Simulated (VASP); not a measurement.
Data:

```
CELL_PARAMETERS angstrom
      2.87055    -1.65858     0.00000
      2.87055     1.65858     0.00000
     -0.00866     0.00000     4.62649
ATOMIC_POSITIONS crystal
  Mn 0.91290 0.91290 0.02226
  H  0.57869 0.57869 0.46290
  H  0.24434 0.24434 0.58113
  O  0.57926 0.57926 0.25387
  O  0.24541 0.24541 0.79023
```

Computed with PBEsol GGA, VASP's PBE PAW potentials (set 64) (plane waves; VASP). Numerical set-up: 400 eV cut-off, 7×7×5 Γ-centred mesh, Fermi-Dirac smearing of 0.050 eV, potentials Mn_pv H O.

The run has a spin-polarised start. With one Mn per cell, the state is ferromagnetic (5 μB per cell). Other spin orders were not tried in this run.

Question: Give the spin-up energies of bands 7 to 18 at the high-symmetry points, in eV from the valence-band maximum.

Answer: 
```json
[
 {"band": "7", "Γ": "-6.53", "C": "-8.14", "Y2": "-8.01", "M2": "-8.46", "D": "-8.50", "A": "-7.91", "V2": "-8.01"},
 {"band": "8", "Γ": "-5.53", "C": "-6.21", "Y2": "-6.70", "M2": "-5.75", "D": "-5.54", "A": "-5.42", "V2": "-6.70"},
 {"band": "9", "Γ": "-5.52", "C": "-5.76", "Y2": "-5.15", "M2": "-5.26", "D": "-5.38", "A": "-5.42", "V2": "-5.16"},
 {"band": "10", "Γ": "-3.43", "C": "-5.76", "Y2": "-4.96", "M2": "-4.98", "D": "-5.38", "A": "-3.65", "V2": "-4.96"},
 {"band": "11", "Γ": "-3.43", "C": "-4.14", "Y2": "-4.65", "M2": "-4.24", "D": "-4.99", "A": "-3.65", "V2": "-4.65"},
 {"band": "12", "Γ": "-2.30", "C": "-2.31", "Y2": "-2.60", "M2": "-2.45", "D": "-2.23", "A": "-2.32", "V2": "-2.60"},
 {"band": "13", "Γ": "-2.29", "C": "-1.90", "Y2": "-1.92", "M2": "-1.92", "D": "-1.92", "A": "-2.32", "V2": "-1.92"},
 {"band": "14", "Γ": "-2.22", "C": "-1.90", "Y2": "-1.88", "M2": "-1.88", "D": "-1.92", "A": "-2.27", "V2": "-1.88"},
 {"band": "15", "Γ": "-0.16", "C": "-0.86", "Y2": "-0.92", "M2": "-0.88", "D": "-0.50", "A": "0.00", "V2": "-0.92"},
 {"band": "16", "Γ": "-0.16", "C": "-0.86", "Y2": "-0.07", "M2": "-0.28", "D": "-0.50", "A": "0.00", "V2": "-0.08"},
 {"band": "17", "Γ": "0.42", "C": "6.23", "Y2": "4.65", "M2": "5.09", "D": "6.39", "A": "2.40", "V2": "4.66"},
 {"band": "18", "Γ": "4.30", "C": "6.24", "Y2": "6.22", "M2": "5.25", "D": "6.47", "A": "3.95", "V2": "6.21"}
]
```

Question: Give the spin-down energies of bands 7 to 18 at the high-symmetry points, in eV from the valence-band maximum.

Answer: 
```csv
band,Γ,C,Y2,M2,D,A,V2
7,-6.38,-7.84,-7.60,-8.21,-8.21,-7.76,-7.61
8,-4.56,-5.72,-6.10,-5.10,-5.04,-4.40,-6.10
9,-4.55,-5.13,-4.83,-4.69,-4.67,-4.40,-4.83
10,-3.19,-5.12,-4.37,-4.38,-4.64,-3.43,-4.37
11,-3.19,-3.83,-3.97,-3.94,-4.63,-3.42,-3.97
12,0.97,1.83,1.20,1.56,2.16,1.80,1.20
13,1.99,2.18,2.32,2.42,2.29,1.95,2.31
14,2.00,2.18,2.58,2.57,2.29,1.95,2.58
15,2.10,3.11,3.20,3.06,3.39,2.88,3.20
16,3.41,3.11,3.56,3.46,3.39,3.55,3.56
17,3.41,6.80,5.05,5.64,6.73,3.55,5.05
18,4.96,6.80,6.91,6.02,6.73,5.11,6.91
```

The gap is indirect, 0.42 eV, from the valence maximum at A to the conduction minimum at Γ.

The structure comes from a computed database's MnH2O2 entry; how it stands against other phases isn't given here. The cell was not relaxed at this level.
